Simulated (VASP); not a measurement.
# Mg16HO15 (a cell with a defect) in VASP: a series of runs

The runs below take Mg16HO15 (a cell with a defect) through single point, with LDA.

All numbers are computed with VASP 6.6.1; they aren't measurements. Logs are shortened: lines on timing, memory, paths and dates and some standing lists are left out, and cuts for length are marked.

### 1 The crystal as given

The cell holds a defect, 32 atoms: a = 7.304 Å, b = 7.304 Å, c = 7.304 Å, α = 109.47°, β = 109.47°, γ = 109.47°.

The cell was built by a generator and needn't be a form met in nature.

### 2 Single point, LDA

The input, INCAR:

```
ALGO = Normal
EDIFF = 1E-6
ENCUT = 520
GGA = CA
ISIF = 2
ISMEAR = 0
LASPH = True
LCHARG = False
LREAL = Auto
LWAVE = False
NBANDS = 84
NELECT = 122.0
NELM = 60
PREC = Accurate
SIGMA = 0.01
```

The input, KPOINTS:

```
k-points
0
Gamma
  2 2 2
```

The input, POSCAR:

```
Mg16HO15
1.0
   -4.2170000000      4.2170000000      4.2170000000
    4.2170000000     -4.2170000000      4.2170000000
    4.2170000000      4.2170000000     -4.2170000000
Mg H O
16 1 15
Direct
    0.0000000000      0.0000000000      0.0000000000
    0.2392962599      0.2392962599      0.5000000000
    0.5000000000      0.5000000000      0.0000000000
    0.7607037401      0.7607037401      0.5000000000
    0.2392962599      0.5000000000      0.2392962599
    0.5000000000      0.7607037401      0.7607037401
    0.7500000000      0.0000000000      0.2500000000
    0.0000000000      0.2500000000      0.7500000000
    0.5000000000      0.0000000000      0.5000000000
    0.7500000000      0.2500000000      0.0000000000
    0.0000000000      0.5000000000      0.5000000000
    0.2500000000      0.7500000000      0.0000000000
    0.7607037401      0.5000000000      0.7607037401
    0.0000000000      0.7500000000      0.2500000000
    0.2500000000      0.0000000000      0.7500000000
    0.5000000000      0.2392962599      0.2392962599
    0.5000000000      0.5000000000      0.5000000000
    0.7480876604      0.7480876604     -0.0038246793
    0.0000000000      0.0000000000      0.5000000000
    0.2519123396      0.2519123396      0.0038246793
    0.7480876604     -0.0038246793      0.7480876604
    0.0038246793      0.2519123396      0.2519123396
    0.2519123396      0.5000000000      0.7480876604
    0.5000000000      0.7480876604      0.2519123396
    0.0000000000      0.5000000000      0.0000000000
    0.2519123396      0.7480876604      0.5000000000
    0.5000000000      0.0000000000      0.0000000000
    0.7480876604      0.2519123396      0.5000000000
    0.2519123396      0.0038246793      0.2519123396
    0.5000000000      0.2519123396      0.7480876604
    0.7480876604      0.5000000000      0.2519123396
   -0.0038246793      0.7480876604      0.7480876604
```

Potentials or basis: VASP PAW LDA potentials, release 64 (Mg, H, O).

On the command line:

```console
> cat potpaw_LDA.64/Mg/POTCAR potpaw_LDA.64/H/POTCAR potpaw_LDA.64/O/POTCAR > POTCAR
> mpirun -np 1 vasp_std > vasp.out
```

OUTCAR:

```text
EDIFF = 1E-6
   ENCUT = 520
   GGA = CA
   ISIF = 2
   ISMEAR = 0
   LASPH = True
   LREAL = Auto
   NELECT = 122.0
   NELM = 60
   PREC = Accurate

 ion  position               nearest neighbor table
   1  0.000  0.000  0.000-  18 2.11  20 2.11  21 2.11  22 2.11  29 2.11  32 2.11   7 2.98   8 2.98
                            10 2.98  12 2.98  14 2.98  15 2.98   2 2.98   5 2.98  16 2.98   4 2.98
   2  0.239  0.239  0.500-  19 2.02  22 2.10  29 2.10  23 2.10  30 2.10  17 2.20  14 2.92  15 2.92
                             7 2.92   8 2.92  11 2.98   3 2.98   9 2.98   1 2.98  16 3.11   5 3.11
   3  0.500  0.500  0.000-  23 2.11  24 2.11  30 2.11  31 2.11  18 2.11  20 2.11  10 2.98  12 2.98
                             7 2.98  14 2.98  15 2.98   8 2.98   4 2.98  16 2.98   5 2.98   2 2.98
   4  0.761  0.761  0.500-  19 2.02  21 2.10  32 2.10  31 2.10  24 2.10  17 2.20  14 2.92  15 2.92
                             7 2.92   8 2.92  11 2.98   1 2.98   9 2.98   3 2.98  13 3.11   6 3.11
   5  0.239  0.500  0.239-  25 2.02  20 2.10  22 2.10  24 2.10  26 2.10  17 2.20  12 2.92  14 2.92
                             8 2.92  10 2.92  11 2.98   9 2.98   3 2.98   1 2.98   6 3.11  16 3.11
   6  0.500  0.761  0.761-  27 2.02  18 2.10  21 2.10  26 2.10  23 2.10  17 2.20  12 2.92  15 2.92
                             7 2.92  10 2.92   3 2.98   1 2.98   9 2.98  11 2.98   4 3.11   5 3.11
   7  0.750  0.000  0.250-  19 2.11  27 2.11  24 2.12  28 2.12  22 2.12  18 2.12   6 2.92  16 2.92
                             2 2.92   4 2.92   9 2.98  10 2.98  14 2.98   1 2.98   8 2.98  11 2.98
   8  0.000  0.250  0.750-  19 2.11  25 2.11  23 2.12  28 2.12  21 2.12  20 2.12   5 2.92  13 2.92
                             2 2.92   4 2.92   1 2.98  15 2.98  10 2.98  11 2.98   7 2.98  12 2.98
   9  0.500  0.000  0.500-  24 2.11  26 2.11  28 2.11  30 2.11  29 2.11  21 2.11   7 2.98  10 2.98
[... 17 lines left out ...]
  19  0.000  0.000  0.500-   2 2.02   4 2.02   7 2.11   8 2.11  14 2.11  15 2.11
  20  0.252  0.252  0.004-   5 2.10  16 2.10   1 2.11   3 2.11  15 2.12   8 2.12
  21  0.748  0.996  0.748-   4 2.10   6 2.10   1 2.11   9 2.11   8 2.12  10 2.12
  22  0.004  0.252  0.252-   2 2.10   5 2.10   1 2.11  11 2.11  10 2.12   7 2.12
[... 8 lines left out ...]
  31  0.748  0.500  0.252-   4 2.10  16 2.10  11 2.11   3 2.11  14 2.12  10 2.12
  32  0.996  0.748  0.748-   4 2.10  13 2.10   1 2.11  11 2.11  12 2.12  15 2.12

  LATTYP: Found a body centered cubic cell.
 ALAT       =     8.4340000000

  Lattice vectors:

 A1 = (  -4.2170000000,   4.2170000000,   4.2170000000)
 A2 = (   4.2170000000,  -4.2170000000,   4.2170000000)
 A3 = (   4.2170000000,   4.2170000000,  -4.2170000000)

Analysis of symmetry for initial positions (statically):
=====================================================================
 Subroutine PRICEL returns:
 Original cell was already a primitive cell.

 Routine SETGRP: Setting up the symmetry group for a
 body centered cubic supercell.

 Subroutine GETGRP returns: Found 48 space group operations
 (whereof 12 operations were pure point group operations)
 out of a pool of 48 trial point group operations.

The static configuration has the point symmetry D_3d.
 The point group associated with its full space group is O_h .

Analysis of symmetry for dynamics (positions and initial velocities):
=====================================================================
 Subroutine PRICEL returns:
 Original cell was already a primitive cell.

 Routine SETGRP: Setting up the symmetry group for a
 body centered cubic supercell.

 Subroutine GETGRP returns: Found 48 space group operations
 (whereof 12 operations were pure point group operations)
 out of a pool of 48 trial point group operations.

The dynamic configuration has the point symmetry D_3d.
 The point group associated with its full space group is O_h .

 Subroutine INISYM returns: Found 48 space group operations
 (whereof 12 operations are pure point group operations),
 and found     1 'primitive' translations

----------------------------------------------------------------------------------------

                                     Primitive cell

  volume of cell :     299.9651

  direct lattice vectors                    reciprocal lattice vectors
    -4.217000000  4.217000000  4.217000000     0.000000000  0.118567702  0.118567702
     4.217000000 -4.217000000  4.217000000     0.118567702  0.000000000  0.118567702
     4.217000000  4.217000000 -4.217000000     0.118567702  0.118567702  0.000000000

  length of vectors
     7.304058256  7.304058256  7.304058256     0.167680052  0.167680052  0.167680052

  position of ions in fractional coordinates (direct lattice)
     0.000000000  0.000000000  0.000000000
     0.239296260  0.239296260  0.500000000
     0.500000000  0.500000000  0.000000000
     0.760703740  0.760703740  0.500000000
     0.239296260  0.500000000  0.239296260
     0.500000000  0.760703740  0.760703740
[... 24 lines left out ...]
     0.748087660  0.500000000  0.251912340
     0.996175321  0.748087660  0.748087660

  ion indices of the primitive-cell ions
   primitive index   ion index
                 1           1
                 2           2
                 3           3
                 4           4
                 5           5
                 6           6
[... 24 lines left out ...]
                31          31
                32          32

----------------------------------------------------------------------------------------

 KPOINTS: k-points

Automatic generation of k-mesh.
 Grid dimensions read from file:
 generate k-points for:    2    2    2

 Generating k-lattice:

  Cartesian coordinates                     Fractional coordinates (reciprocal lattice)
     0.000000000  0.059283851  0.059283851     0.500000000  0.000000000  0.000000000
     0.059283851  0.000000000  0.059283851     0.000000000  0.500000000  0.000000000
     0.059283851  0.059283851  0.000000000     0.000000000  0.000000000  0.500000000

  Length of vectors
     0.083840026  0.083840026  0.083840026

  Shift w.r.t. Gamma in fractional coordinates (k-lattice)
     0.000000000  0.000000000  0.000000000

 Subroutine IBZKPT returns following result:
 ===========================================

 Found      3 irreducible k-points:

 Following reciprocal coordinates:
            Coordinates               Weight
  0.000000  0.000000  0.000000      1.000000
  0.500000  0.000000  0.000000      6.000000
  0.500000  0.500000  0.500000      1.000000
   k-points           NKPTS =      3   k-points in BZ     NKDIM =      3   number of bands    NBANDS=     84
   number of dos      NEDOS =    301   number of ions     NIONS =     32
   total plane-waves  NPLWV = 157464
   dimension x,y,z NGX =    54 NGY =   54 NGZ =   54
   dimension x,y,z NGXF=   108 NGYF=  108 NGZF=  108
   ions per type =              16   1  15
   NGX,Y,Z   is equivalent  to a cutoff of  12.29, 12.29, 12.29 a.u.
   NGXF,Y,Z  is equivalent  to a cutoff of  24.58, 24.58, 24.58 a.u.
 SYSTEM =  unknown system
   PREC   = accura    normal or accurate (medium, high low for compatibility)
   ISTART =      0    job   : 0-new  1-cont  2-samecut
   ICHARG =      2    charge: 1-file 2-atom 10-const
   ISPIN  =      1    spin polarized calculation?
   LNONCOLLINEAR =      F non collinear calculations
   LSORBIT =      F    spin-orbit coupling
   LASPH  =      T    aspherical Exc in radial PAW
   ENCUT  =  520.0 eV  38.22 Ry    6.18 a.u.  13.58 13.58 13.58*2*pi/ulx,y,z
   NELM   =     60;   NELMIN=  2; NELMDL= -5     # of ELM steps
   EDIFF  = 0.1E-05   stopping-criterion for ELM
   LREAL  =      T    real-space projection
   EDIFFG = 0.1E-04   stopping-criterion for IOM
   NSW    =      0    number of steps for IOM
   IBRION =     -1    ionic relax: 0-MD 1-quasi-New 2-CG
   NFREE  =      0    steps in history (QN), initial steepest desc. (CG)
   ISIF   =      2    stress and relaxation
   ISYM   =      2    0-nonsym 1-usesym 2-fastsym
   POTIM  = 0.5000    time-step for ionic-motion
   TEBEG  =    0.0;   TEEND  =   0.0 temperature during run
   PSTRESS=    0.0 pullay stress
   NELECT =     122.0000    total number of electrons
   NUPDOWN=      -1.0000    fix difference up-down
   EMIN   =  10.00;   EMAX   =-10.00  energy-range for DOS
   EFERMI =   0.00;   METHOD = LEGACY
   ISMEAR =     0;   SIGMA  =   0.01  broadening in eV -4-tet -1-fermi 0-gaus
   EFERMI_NEDOS =   21; number of points for ismear=-14 and -15
   IALGO  =     38    algorithm
   IMIX   =      4    mixing-type and parameters
     AMIX     =   0.40;   BMIX     =  1.00
     AMIX_MAG =   1.60;   BMIX_MAG =  1.00
  volume/ion in A,a.u.               =       9.37        63.26
  Fermi-wavevector in a.u.,A,eV,Ry     =   1.212936  2.292116 20.017074  1.471213
  Thomas-Fermi vector in A             =   2.348404
   LORBIT       =      0    0 simple, 1 ext, 2 COOP (PROOUT), +10 PAW based schemes
   GGA     = CA    functional components
   LHFCALC =     F    Hartree Fock is set to
   AEXX    =    0.0000 exact exchange contribution
   IVDW    =     0    specifies the selected vdW correction
   LEPSILON=     F    determine dielectric tensor
   LRPA    =     F    only Hartree local field effects (RPA)
 non-spin polarized calculation
 Gauss-broadening in eV      SIGMA  =   0.01
  energy-cutoff  :      520.00
  volume of cell :      299.97
 maximum number of plane-waves:      8128
   NGX = 27   NGY = 27   NGZ = 27

 number of electron     122.0000020 magnetization

 Free energy of the ion-electron system (eV)
  ---------------------------------------------------
  ext. energy  EPLUGINS =         0.00000000
  ---------------------------------------------------
  free energy    TOTEN  =      -212.75329744 eV

  energy without entropy =     -212.75329744  energy(sigma->0) =     -212.75329744

 E-fermi :   2.6717     XC(G=0): -11.4249

 val. band max:        2.6157997270   @ k =   0.0000   0.0000   0.0000
 cond. band min:       7.8559603020   @ k =   0.0000   0.0000   0.0000
 fundamental gap:      5.2401605750
 Fermi energy:         2.6716662507

 k-point     1 :       0.0000    0.0000    0.0000
  band No.  band energies     occupation
      1     -14.1688      2.00000
      2     -13.1848      2.00000
      3     -13.1848      2.00000
      4     -12.9372      2.00000
      5     -12.9372      2.00000
      6     -12.9372      2.00000
[... 217 lines left out ...]
     72      11.6940      0.00000
     73      11.6940      0.00000
 [bands above 73 left out]

------------------------ aborting loop because EDIFF is reached ----------------------------------------

  FORCE on cell =-STRESS in cart. coord.  units (eV):
  Direction    XX          YY          ZZ          XY          YZ          ZX
  --------------------------------------------------------------------------------------
  -------------------------------------------------------------------------------------
  Total      -21.3945770    -21.3945770    -21.3945770     -0.0000000     -0.0000000      0.0000000
  in kB     -114.2729639   -114.2729639   -114.2729639     -0.0000000     -0.0000000      0.0000000
  external PRESSURE =    -114.2729639 kB  Pullay stress =       0.0000000 kB

 VOLUME and BASIS-vectors are now :
 -----------------------------------------------------------------------------
  energy-cutoff  :      520.00
  volume of cell :      299.97
      direct lattice vectors                 reciprocal lattice vectors
    -4.217000000  4.217000000  4.217000000     0.000000000  0.118567702  0.118567702
     4.217000000 -4.217000000  4.217000000     0.118567702  0.000000000  0.118567702
     4.217000000  4.217000000 -4.217000000     0.118567702  0.118567702  0.000000000

 POSITION                                       TOTAL-FORCE (eV/Angst)
 -----------------------------------------------------------------------------------
      0.00000      0.00000      0.00000        -0.000000      0.000000     -0.000000
      2.10850      2.10850     -0.09028        -0.000000      0.000000     -0.020631
      0.00000      0.00000      4.21700        -0.000000      0.000000     -0.000000
      2.10850      2.10850      4.30728        -0.000000      0.000000      0.020631
      2.10850     -0.09028      2.10850        -0.000000     -0.020631     -0.000000
      4.30728      2.10850      2.10850         0.020631      0.000000     -0.000000
[... 24 lines left out ...]
      0.01613      2.10850      4.20087         0.008765      0.000000     -0.008765
      2.10850      4.20087      4.20087        -0.000000     -0.008765     -0.008765
 -----------------------------------------------------------------------------------
    total drift:                               -0.000000     -0.000000      0.000000

  FREE ENERGIE OF THE ION-ELECTRON SYSTEM (eV)
  ---------------------------------------------------
  free  energy   TOTEN  =      -212.7532974394 eV

  energy  without entropy=     -212.7532974394  energy(sigma->0) =     -212.75329744
```

Run time: 1.9 min. Hardware: 1 thread of AMD EPYC 9R14 (Zen 4), shared host; peak memory 0.29 GiB.

Results:

```yaml
Free_energy: -212.7533 eV
Largest_force: 0.021 eV/Å
Band_gap_on_the_k_mesh: 5.24 eV, direct
```

Forces on the atoms (eV/Å):
```
Mg   0.000  0.000  0.000
Mg   0.000  0.000 -0.021
Mg   0.000  0.000  0.000
Mg   0.000  0.000  0.021
Mg   0.000 -0.021  0.000
Mg   0.021  0.000  0.000
Mg   0.000  0.000  0.000
Mg   0.000  0.000  0.000
Mg   0.000  0.000  0.000
Mg   0.000  0.000  0.000
Mg   0.000  0.000  0.000
Mg   0.000  0.000  0.000
Mg   0.000  0.021  0.000
Mg   0.000  0.000  0.000
Mg   0.000  0.000  0.000
Mg  -0.021  0.000  0.000
H    0.000  0.000  0.000
O   -0.009 -0.009  0.000
O    0.000  0.000  0.000
O    0.009  0.009  0.000
O   -0.009  0.000 -0.009
O    0.000  0.009  0.009
O   -0.009  0.000  0.009
O    0.000  0.009 -0.009
O    0.000  0.000  0.000
O   -0.009  0.009  0.000
O    0.000  0.000  0.000
O    0.009 -0.009  0.000
O    0.009  0.000  0.009
O    0.000 -0.009  0.009
O    0.009  0.000 -0.009
O    0.000 -0.009 -0.009
```

Caveat: the k mesh is coarse (spacing up to 0.53 Å⁻¹), so the values aren't converged; the cell carries a net charge on a neutralising background, which shifts energy and pressure; the cell is charged against a uniform background, so pressure and absolute levels hang on convention. LDA gaps usually lie below the measured ones, often by a third to a half.

(Continued in part 2 of 2.)
